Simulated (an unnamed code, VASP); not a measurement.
# CdCl2 (1T-CdCl2 monolayer): VASP beside the unnamed code

One calculation is typed for both programs; each brings its own data sets and cutoff. How far apart do they land?

Program: the unnamed code. Level of theory: plane waves, with VASP 6.6.1 beside it; band structure at PBE with D3(BJ), spin-orbit coupling, single point at PBE with D3(BJ) and band structure at PBE with D3(BJ). Results are calculated unless marked as measured.

### Step 1. The starting structure

The cell holds 3 atoms: 1 Cd and 2 Cl. Cell: a = 3.835 Å, b = 3.835 Å, c = 22.000 Å, α = 90.0°, β = 90.0°, γ = 120.0°. Vacuum lies along c.

### Step 2. VASP: band structure, PBE with D3(BJ), spin-orbit coupling

Levels along a path test the potential and the projectors away from the mesh points.

Lines of VASP's logs that name or quote its potential files are left out.

Contents of INCAR:

```
SYSTEM = CdCl2
PREC = Normal
ENCUT = 360
EDIFF = 1E-06
NELM = 120
ISMEAR = 0
SIGMA = 0.03
LREAL = .FALSE.
ALGO = Fast
GGA = PE
IVDW = 12
LNONCOLLINEAR = .TRUE.
MAGMOM = 0 0 0 0 0 0 0 0 0
NBANDS = 38
GGA_COMPAT = .FALSE.
LASPH = .TRUE.
LSORBIT = .TRUE.
LWAVE = .FALSE.
LCHARG = .FALSE.
KPAR = 4
IDIPOL = 3
LDIPOL = .TRUE.
DIPOL = 0.5 0.5 0.5
```

Contents of POSCAR:

```
CdCl2
1.0
    3.8354012550      0.0000000000      0.0000000000
   -1.9177006275      3.3215549206      0.0000000000
    0.0000000000      0.0000000000     22.0000000000
Cd Cl
1 2
Direct
    0.0000000000      0.0000000000      0.5000000000
    0.3333333333      0.6666666667      0.4333089225
    0.6666666667      0.3333333333      0.5666910775
```

Contents of KPOINTS:

```
Automatic mesh
0
Gamma
9 9 1
0 0 0
```

Contents of KPOINTS_OPT:

```
Line mode
14
Line-mode
Reciprocal
  0.00000000   0.00000000   0.00000000 GAMMA
  0.50000000   0.00000000   0.00000000 M

  0.50000000   0.00000000   0.00000000 M
  0.33333333   0.33333333   0.00000000 K

  0.33333333   0.33333333   0.00000000 K
  0.00000000   0.00000000   0.00000000 GAMMA
```

Potentials, in the order of the species: Cd and Cl (PBE family, release 64).

Launch:

```sh
> mpirun -np 4 vasp_ncl
```

Numbers of over 12 decimals in the logs are rounded to 6 here.

Log:

```text
[banner, memory and clock lines left out]
running    4 mpi-ranks, on    1 nodes
 distrk:  each k-point on    1 cores,    4 groups
 distr:  one band on    1 cores,    1 groups

 POSCAR found type information on POSCAR CdCl
 POSCAR found :  2 types and       3 ions
 LDA part: xc-table for (Slater+PW92), standard interpolation
 POSCAR, INCAR and KPOINTS ok, starting setup
 FFT: planning ... GRIDC
 FFT: planning ... GRID_SOFT
 FFT: planning ... GRID
 WAVECAR not read
 entering main loop
       N       E                     dE             d eps       ncg     rms          rms(c)
DAV:   1     0.193816717148E+03    0.19382E+03   -0.79586E+03  1000   0.767E+02
DAV:   2     0.181446160482E+02   -0.17567E+03   -0.16868E+03  1282   0.215E+02
DAV:   3    -0.773056763131E+01   -0.25875E+02   -0.25713E+02  1050   0.827E+01
DAV:   4    -0.835392321661E+01   -0.62336E+00   -0.62219E+00  1106   0.146E+01
DAV:   5    -0.836512848121E+01   -0.11205E-01   -0.11201E-01  1184   0.197E+00    0.800E+00
RMM:   6    -0.774761659762E+01    0.61751E+00   -0.10789E+00   999   0.546E+00    0.682E+00
RMM:   7    -0.770923223201E+01    0.38384E-01   -0.49143E-01  1086   0.334E+00    0.223E+00
RMM:   8    -0.769793936039E+01    0.11293E-01   -0.41500E-02  1131   0.127E+00    0.796E-01
RMM:   9    -0.769883865878E+01   -0.89930E-03   -0.94143E-03  1142   0.608E-01    0.244E-01
RMM:  10    -0.769909704413E+01   -0.25839E-03   -0.13412E-03  1156   0.253E-01    0.114E-01
RMM:  11    -0.769950683836E+01   -0.40979E-03   -0.66410E-04  1123   0.140E-01    0.518E-02
RMM:  12    -0.770003168792E+01   -0.52485E-03   -0.29857E-04  1142   0.110E-01    0.252E-02
RMM:  13    -0.770007977921E+01   -0.48091E-04   -0.69405E-05  1169   0.492E-02    0.110E-02
RMM:  14    -0.770039096709E+01   -0.31119E-03   -0.10122E-04  1187   0.460E-02    0.900E-03
RMM:  15    -0.770057948204E+01   -0.18851E-03   -0.93865E-05  1201   0.348E-02    0.637E-03
RMM:  16    -0.770060681498E+01   -0.27333E-04   -0.12029E-05  1029   0.147E-02    0.399E-03
RMM:  17    -0.770066336208E+01   -0.56547E-04   -0.91427E-06  1009   0.125E-02    0.268E-03
RMM:  18    -0.770068136062E+01   -0.17999E-04   -0.19471E-06   956   0.705E-03    0.177E-03
RMM:  19    -0.770070461928E+01   -0.23259E-04   -0.10187E-06   948   0.594E-03    0.989E-04
RMM:  20    -0.770070700592E+01   -0.23866E-05   -0.19256E-07   841   0.222E-03    0.588E-04
RMM:  21    -0.770070902688E+01   -0.20210E-05   -0.45095E-08   739   0.149E-03    0.391E-04
RMM:  22    -0.770071036143E+01   -0.13345E-05   -0.39486E-08   778   0.139E-03    0.178E-04
RMM:  23    -0.770071035694E+01    0.44861E-08   -0.28984E-10   426   0.512E-04
   1 F= -.82324471E+01 E0= -.82324471E+01  d E =-.104674E-14  mag=     0.0000    -0.0000     0.0000
 Start KPOINTS_OPT (optional k-point list driver)
k-point batch [1-12\42]
       N       E                     dE             ncg
DAV:   1    -0.104967176889E+04   -0.38043E+04     1016
DAV:   2    -0.306988611985E+04   -0.20202E+04     1268
DAV:   3    -0.337110599984E+04   -0.30122E+03     1076
DAV:   4    -0.337834416113E+04   -0.72382E+01     1096
DAV:   5    -0.337850214920E+04   -0.15799E+00     1202
DAV:   6    -0.337850596931E+04   -0.38201E-02     1166
DAV:   7    -0.337850613567E+04   -0.16636E-03     1216
DAV:   8    -0.337850614362E+04   -0.79445E-05     1126
DAV:   9    -0.337850614399E+04   -0.36966E-06      848
[...]
k-point batch [37-42\42]
       N       E                     dE             ncg
DAV:   1     0.270109971008E+04   -0.83109E+03      480
DAV:   2     0.165884152818E+04   -0.10423E+04      602
DAV:   3     0.149270771296E+04   -0.16613E+03      546
DAV:   4     0.148888542761E+04   -0.38223E+01      518
DAV:   5     0.148879563634E+04   -0.89791E-01      564
DAV:   6     0.148879271247E+04   -0.29239E-02      570
DAV:   7     0.148879257793E+04   -0.13454E-03      580
DAV:   8     0.148879257094E+04   -0.69954E-05      562
DAV:   9     0.148879257058E+04   -0.36013E-06      420
```

Parts of OUTCAR (step 2):

```text
ion  position               nearest neighbor table
   1  0.000  0.000  0.500-   2 2.66   3 2.66   3 2.66   2 2.66   3 2.66   2 2.66
   2  0.333  0.667  0.433-   1 2.66   1 2.66   1 2.66
   3  0.667  0.333  0.567-   1 2.66   1 2.66   1 2.66

  LATTYP: Found a hexagonal cell.
 ALAT       =     3.8354012550
 C/A-ratio  =     5.7360360852

 Subroutine GETGRP returns: Found 12 space group operations
 (whereof 12 operations were pure point group operations)

The static configuration has the point symmetry D_3d.

 Found     12 irreducible k-points:

   k-points           NKPTS =     12   k-points in BZ     NKDIM =     12   number of bands    NBANDS=     38

   dimension x,y,z NGX =    18 NGY =   18 NGZ =  108
   dimension x,y,z NGXF=    36 NGYF=   36 NGZF=  216

   ENCUT  =  360.0 eV  26.46 Ry    5.14 a.u.   5.93  5.93 34.04*2*pi/ulx,y,z

   NELECT =      26.0000    total number of electrons

 k-points in reciprocal lattice and weights: Automatic mesh
   0.00000000  0.00000000  0.00000000       0.012
   0.11111111  0.00000000  0.00000000       0.074
   0.22222222  0.00000000  0.00000000       0.074
   0.33333333 -0.00000000  0.00000000       0.074
   0.44444444  0.00000000  0.00000000       0.074
   0.11111111  0.11111111  0.00000000       0.074
   0.22222222  0.11111111  0.00000000       0.148
   0.33333333  0.11111111  0.00000000       0.148
   0.44444444  0.11111111  0.00000000       0.074
   0.22222222  0.22222222  0.00000000       0.074
   0.33333333  0.22222222  0.00000000       0.148
   0.33333333  0.33333333  0.00000000       0.025

 dipolmoment           0.000000      0.000000     -0.000000 electrons x Angstroem

 average (electrostatic) potential at core
       1 -45.2936       2 -99.4846       3 -99.4846

 E-fermi :  -5.7784

 k-point     1 :       0.0000    0.0000    0.0000
  band No.  band energies     occupation
    ...
     22      -6.4340      1.00000
     23      -5.9818      1.00000
     24      -5.9818      1.00000
     25      -5.9315      1.00000
     26      -5.9315      1.00000
     27      -2.0035      0.00000
     28      -2.0035      0.00000
     29       0.3151      0.00000
     30       0.3151      0.00000
     31       1.7475      0.00000
    ...

 k-point     2 :       0.1111    0.0000    0.0000
  band No.  band energies     occupation
    ...
     22      -6.5408      1.00000
     23      -6.2140      1.00000
     24      -6.2140      1.00000
     25      -5.9719      1.00000
     26      -5.9719      1.00000
     27      -1.6888      0.00000
     28      -1.6888      0.00000
     29       0.7185      0.00000
     30       0.7185      0.00000
     31       1.8287      0.00000
    ...

 k-point     3 :       0.2222    0.0000    0.0000
  band No.  band energies     occupation
    ...
     22      -6.7463      1.00000
     23      -6.4103      1.00000
     24      -6.4103      1.00000
     25      -6.0016      1.00000
     26      -6.0016      1.00000
     27      -1.1423      0.00000
     28      -1.1423      0.00000
     29       1.2434      0.00000
     30       1.2434      0.00000
     31       2.0767      0.00000
    ...

 Edisp (eV)   -0.53174

  Total       0.01477     0.01477    -0.13199    -0.00000     0.00000     0.00000
  in kB       0.08445     0.08445    -0.75453    -0.00000     0.00000     0.00000
  external pressure =       -0.20 kB  Pullay stress =        0.00 kB

  energy-cutoff  :      360.00
  volume of cell :      280.27
      direct lattice vectors                 reciprocal lattice vectors
     3.835401255  0.000000000  0.000000000     0.260728913  0.150531908  0.000000000
    -1.917700627  3.321554921  0.000000000     0.000000000  0.301063816  0.000000000
     0.000000000  0.000000000 22.000000000     0.000000000  0.000000000  0.045454545

 POSITION                                       TOTAL-FORCE (eV/Angst)
 -----------------------------------------------------------------------------------
      0.00000      0.00000     11.00000        -0.000000      0.000000      0.000000
     -0.00000      2.21437      9.53280         0.000000     -0.000000     -0.008886
      1.91770      1.10718     12.46720        -0.000000      0.000000      0.008886
 -----------------------------------------------------------------------------------
    total drift:                                0.000000      0.000000      0.000000

  FREE ENERGIE OF THE ION-ELECTRON SYSTEM (eV)
  ---------------------------------------------------
  free  energy   TOTEN  =        -8.2324470517 eV

  energy  without entropy=       -8.2324470517  energy(sigma->0) =       -8.23244705

 vacuum level on the upper side and lower side of the slab         1.969         1.969

 Spin-Orbit-Coupling matrix elements
 Ion:    1  E_soc:     -0.0501944
 Ion:    2  E_soc:     -0.0033974
 Ion:    3  E_soc:     -0.0033974

[... 3 further parts left out ...]
```

(Continued in part 2 of 2.)

[Lines on the potential files, build, host, timing and source positions are cut from VASP's logs without a mark.]

[Logs are printed without paths, hosts, clocks, repeated set-up lines and the standing remarks that a program may print on its own settings, such as how far it seeks lower states.]

[Hosts, paths, dates, database ids (printed as entryN), source tags and the programs' standing remarks are cut or masked in the printed files.]
